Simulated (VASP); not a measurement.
# NbCl5 in VASP: single point with PBE+D3(BJ)

Aim: the single point of NbCl5 with PBE+D3(BJ).

Everything below comes from runs of VASP 6.6.1. Logs are shortened: lines on timing, memory, paths and dates and some standing lists are left out, and cuts for length are marked.

### Step 1. The molecule as given

The cell holds a molecule in a box, 6 atoms: a = 15.000 Å, b = 15.300 Å, c = 15.600 Å, α = 90.00°, β = 90.00°, γ = 90.00°.

### Step 2. Single point, PBE+D3(BJ)

Contents of INCAR:

```
SYSTEM = NbCl5
  PREC = Accurate
  ENCUT = 520
  EDIFF = 1E-6
  ISMEAR = -1
  SIGMA = 0.01
  LREAL = .FALSE.
  LASPH = .TRUE.
  NELM = 80
  ALGO = Normal
  ISIF = 2
  LWAVE = .FALSE.
  LCHARG = .FALSE.
  GGA = PE
  IVDW = 12
  NBANDS = 33
```

Contents of KPOINTS:

```
Automatic mesh
0
G
  1 1 1
  0 0 0
```

Contents of POSCAR:

```
NbCl5
1.0
   15.0000000000      0.0000000000      0.0000000000
    0.0000000000     15.3000000000      0.0000000000
    0.0000000000      0.0000000000     15.6000000000
Nb Cl
1 5
Direct
    0.4618000000      0.5001000000      0.4990700000
    0.4602600000      0.5007800000      0.3496500000
    0.4640300000      0.4986200000      0.6485000000
    0.6138600000      0.5011200000      0.4972400000
    0.3853000000      0.6287900000      0.5012700000
    0.3855800000      0.3711100000      0.4987600000
```

Potentials or basis: VASP PAW PBE potentials, release 64 (Nb_sv, Cl).

Command:

```bash
$ cat potpaw_PBE.64/Nb_sv/POTCAR potpaw_PBE.64/Cl/POTCAR > POTCAR
$ mpirun -np 1 vasp_gam > vasp.out
```

OUTCAR:

```text
SYSTEM = NbCl5
   PREC = Accurate
   ENCUT = 520
   EDIFF = 1E-6
   ISMEAR = -1
   LREAL = .FALSE.
   LASPH = .TRUE.
   NELM = 80
   ISIF = 2
   GGA = PE
   IVDW = 12
 IVDW          = 12

 ion  position               nearest neighbor table
   1  0.462  0.500  0.499-   5 2.28   6 2.28   4 2.28   2 2.33   3 2.33
   2  0.460  0.501  0.350-   1 2.33
   3  0.464  0.499  0.648-   1 2.33
   4  0.614  0.501  0.497-   1 2.28
   5  0.385  0.629  0.501-   1 2.28
   6  0.386  0.371  0.499-   1 2.28

  LATTYP: Found a simple orthorhombic cell.
 ALAT       =    15.0000000000
 B/A-ratio  =     1.0200000000
 C/A-ratio  =     1.0400000000

  Lattice vectors:

 A1 = (  15.0000000000,   0.0000000000,   0.0000000000)
 A2 = (   0.0000000000,  15.3000000000,   0.0000000000)
 A3 = (   0.0000000000,   0.0000000000,  15.6000000000)

Analysis of symmetry for initial positions (statically):
=====================================================================
 Subroutine PRICEL returns:
 Original cell was already a primitive cell.

 Routine SETGRP: Setting up the symmetry group for a
 simple orthorhombic supercell.

 Subroutine GETGRP returns: Found  1 space group operations
 (whereof  1 operations were pure point group operations)
 out of a pool of  8 trial point group operations.

The static configuration has the point symmetry C_1 .

Analysis of symmetry for dynamics (positions and initial velocities):
=====================================================================
 Subroutine PRICEL returns:
 Original cell was already a primitive cell.

 Routine SETGRP: Setting up the symmetry group for a
 simple orthorhombic supercell.

 Subroutine GETGRP returns: Found  1 space group operations
 (whereof  1 operations were pure point group operations)
 out of a pool of  8 trial point group operations.

The dynamic configuration has the point symmetry C_1 .

 Subroutine INISYM returns: Found  1 space group operations
 (whereof  1 operations are pure point group operations),
 and found     1 'primitive' translations

----------------------------------------------------------------------------------------

                                     Primitive cell

  volume of cell :    3580.2000

  direct lattice vectors                    reciprocal lattice vectors
    15.000000000  0.000000000  0.000000000     0.066666667  0.000000000  0.000000000
     0.000000000 15.300000000  0.000000000     0.000000000  0.065359477  0.000000000
     0.000000000  0.000000000 15.600000000     0.000000000  0.000000000  0.064102564

  length of vectors
    15.000000000 15.300000000 15.600000000     0.066666667  0.065359477  0.064102564

  position of ions in fractional coordinates (direct lattice)
     0.461800000  0.500100000  0.499070000
     0.460260000  0.500780000  0.349650000
     0.464030000  0.498620000  0.648500000
     0.613860000  0.501120000  0.497240000
     0.385300000  0.628790000  0.501270000
     0.385580000  0.371110000  0.498760000

  ion indices of the primitive-cell ions
   primitive index   ion index
                 1           1
                 2           2
                 3           3
                 4           4
                 5           5
                 6           6

----------------------------------------------------------------------------------------

 KPOINTS: Automatic mesh

Automatic generation of k-mesh.
 Grid dimensions read from file:
 generate k-points for:    1    1    1

 Generating k-lattice:

  Cartesian coordinates                     Fractional coordinates (reciprocal lattice)
     0.066666667  0.000000000  0.000000000     1.000000000  0.000000000  0.000000000
     0.000000000  0.065359477  0.000000000     0.000000000  1.000000000  0.000000000
     0.000000000  0.000000000  0.064102564     0.000000000  0.000000000  1.000000000

  Length of vectors
     0.066666667  0.065359477  0.064102564

  Shift w.r.t. Gamma in fractional coordinates (k-lattice)
     0.000000000  0.000000000  0.000000000

 Subroutine IBZKPT returns following result:
 ===========================================

 Found      1 irreducible k-points:

 Following reciprocal coordinates:
            Coordinates               Weight
  0.000000  0.000000  0.000000      1.000000
   k-points           NKPTS =      1   k-points in BZ     NKDIM =      1   number of bands    NBANDS=     33
   number of dos      NEDOS =    301   number of ions     NIONS =      6
   total plane-waves  NPLWV = ******
   dimension x,y,z NGX =   112 NGY =  120 NGZ =  120
   dimension x,y,z NGXF=   224 NGYF=  240 NGZF=  240
   ions per type =               1   5
   NGX,Y,Z   is equivalent  to a cutoff of  12.41, 13.04, 12.79 a.u.
   NGXF,Y,Z  is equivalent  to a cutoff of  24.83, 26.08, 25.58 a.u.
 SYSTEM =  NbCl5
   PREC   = accura    normal or accurate (medium, high low for compatibility)
   ISTART =      0    job   : 0-new  1-cont  2-samecut
   ICHARG =      2    charge: 1-file 2-atom 10-const
   ISPIN  =      1    spin polarized calculation?
   LNONCOLLINEAR =      F non collinear calculations
   LSORBIT =      F    spin-orbit coupling
   LASPH  =      T    aspherical Exc in radial PAW
   ENCUT  =  520.0 eV  38.22 Ry    6.18 a.u.  27.89 28.45 29.01*2*pi/ulx,y,z
   NELM   =     80;   NELMIN=  2; NELMDL= -5     # of ELM steps
   EDIFF  = 0.1E-05   stopping-criterion for ELM
   LREAL  =      F    real-space projection
   EDIFFG = 0.1E-04   stopping-criterion for IOM
   NSW    =      0    number of steps for IOM
   IBRION =     -1    ionic relax: 0-MD 1-quasi-New 2-CG
   NFREE  =      0    steps in history (QN), initial steepest desc. (CG)
   ISIF   =      2    stress and relaxation
   ISYM   =      2    0-nonsym 1-usesym 2-fastsym
   POTIM  = 0.5000    time-step for ionic-motion
   TEBEG  =    0.0;   TEEND  =   0.0 temperature during run
   PSTRESS=    0.0 pullay stress
   NELECT =      48.0000    total number of electrons
   NUPDOWN=      -1.0000    fix difference up-down
   EMIN   =  10.00;   EMAX   =-10.00  energy-range for DOS
   EFERMI =   0.00;   METHOD = LEGACY
   ISMEAR =    -1;   SIGMA  =   0.01  broadening in eV -4-tet -1-fermi 0-gaus
   EFERMI_NEDOS =   21; number of points for ismear=-14 and -15
   IALGO  =     38    algorithm
   IMIX   =      4    mixing-type and parameters
     AMIX     =   0.40;   BMIX     =  1.00
     AMIX_MAG =   1.60;   BMIX_MAG =  1.00
  volume/ion in A,a.u.               =     596.70      4026.73
  Fermi-wavevector in a.u.,A,eV,Ry     =   0.388913  0.734940  2.057930  0.151254
  Thomas-Fermi vector in A             =   1.329782
   LORBIT       =      0    0 simple, 1 ext, 2 COOP (PROOUT), +10 PAW based schemes
   GGA     = PE    functional components
   LHFCALC =     F    Hartree Fock is set to
   AEXX    =    0.0000 exact exchange contribution
   IVDW    =    12    specifies the selected vdW correction
   LEPSILON=     F    determine dielectric tensor
   LRPA    =     F    only Hartree local field effects (RPA)
 non-spin polarized calculation
  energy-cutoff  :      520.00
  volume of cell :     3580.20
 maximum number of plane-waves:     48187
 NGX is ok and might be reduce to   112
   NGX = 55   NGY = 57   NGZ = 59

 number of electron      48.0000001 magnetization

 Free energy of the ion-electron system (eV)
  ---------------------------------------------------
  ext. energy  EPLUGINS =         0.00000000
  ---------------------------------------------------
  free energy    TOTEN  =       -26.99867935 eV

  energy without entropy =      -26.99867935  energy(sigma->0) =      -26.99867935

 E-fermi :  -7.1296     XC(G=0):  -0.6553

 val. band max:       -7.4663063105   @ k =   0.0000   0.0000   0.0000
 cond. band min:      -4.6269908159   @ k =   0.0000   0.0000   0.0000
 fundamental gap:      2.8393154946
 Fermi energy:        -7.1296185818

 k-point     1 :       0.0000    0.0000    0.0000
  band No.  band energies     occupation
      1     -62.4082      2.00000
      2     -38.4764      2.00000
      3     -38.4737      2.00000
      4     -38.3905      2.00000
      5     -20.9442      2.00000
      6     -20.6319      2.00000
[... 25 lines left out ...]
     32       0.4440      0.00000
     33       0.5425      0.00000

------------------------ aborting loop because EDIFF is reached ----------------------------------------

 Edisp (eV)   -0.34040

 E8    (eV) :    -0.1474

  FORCE on cell =-STRESS in cart. coord.  units (eV):
  Direction    XX          YY          ZZ          XY          YZ          ZX
  --------------------------------------------------------------------------------------
  -------------------------------------------------------------------------------------
  Total      -0.21529    -0.20077    -0.23191    -0.00935    -0.05113     0.00955
  in kB      -0.09635    -0.08985    -0.10378    -0.00418    -0.02288     0.00427
  external pressure =       -0.10 kB  Pullay stress =        0.00 kB

 VOLUME and BASIS-vectors are now :
 -----------------------------------------------------------------------------
  energy-cutoff  :      520.00
  volume of cell :     3580.20
      direct lattice vectors                 reciprocal lattice vectors
    15.000000000  0.000000000  0.000000000     0.066666667  0.000000000  0.000000000
     0.000000000 15.300000000  0.000000000     0.000000000  0.065359477  0.000000000
     0.000000000  0.000000000 15.600000000     0.000000000  0.000000000  0.064102564

 POSITION                                       TOTAL-FORCE (eV/Angst)
 -----------------------------------------------------------------------------------
      6.92700      7.65153      7.78549         0.000278     -0.001666      0.004605
      6.90390      7.66193      5.45454        -0.003701      0.013008      0.032224
      6.96045      7.62889     10.11660        -0.000422     -0.008077     -0.035974
      9.20790      7.66714      7.75694        -0.040375     -0.003870      0.003038
      5.77950      9.62049      7.81981         0.019932     -0.031967     -0.015257
      5.78370      5.67798      7.78066         0.024288      0.032572      0.011364
 -----------------------------------------------------------------------------------
    total drift:                                0.000285     -0.000348     -0.000132

  FREE ENERGIE OF THE ION-ELECTRON SYSTEM (eV)
  ---------------------------------------------------
  free  energy   TOTEN  =       -27.3390843054 eV

  energy  without entropy=      -27.3390843054  energy(sigma->0) =      -27.33908431
```

Wall time 13 min (1 thread of AMD EPYC 7R43 (Zen 3), shared host); peak memory 2.1 GiB.

What came out:

```
Free energy                     : -27.3391 eV
Largest force                   : 0.042 eV/Å
Gap between the frontier levels : 2.84 eV
Dispersion energy per atom      : -0.057 eV
```

Forces on the atoms (eV/Å):
```
Nb   0.000 -0.002  0.005
Cl  -0.004  0.013  0.032
Cl   0.000 -0.008 -0.036
Cl  -0.040 -0.004  0.003
Cl   0.020 -0.032 -0.015
Cl   0.024  0.033  0.011
```

Levels at points of the mesh, in eV from the valence-band top:
```
           k point  band 21  band 22  band 23  band 24  band 25  band 26  band 27  band 28
(0.00, 0.00, 0.00)    -0.41    -0.38    -0.02     0.00     2.84     2.84     3.70     3.71
```
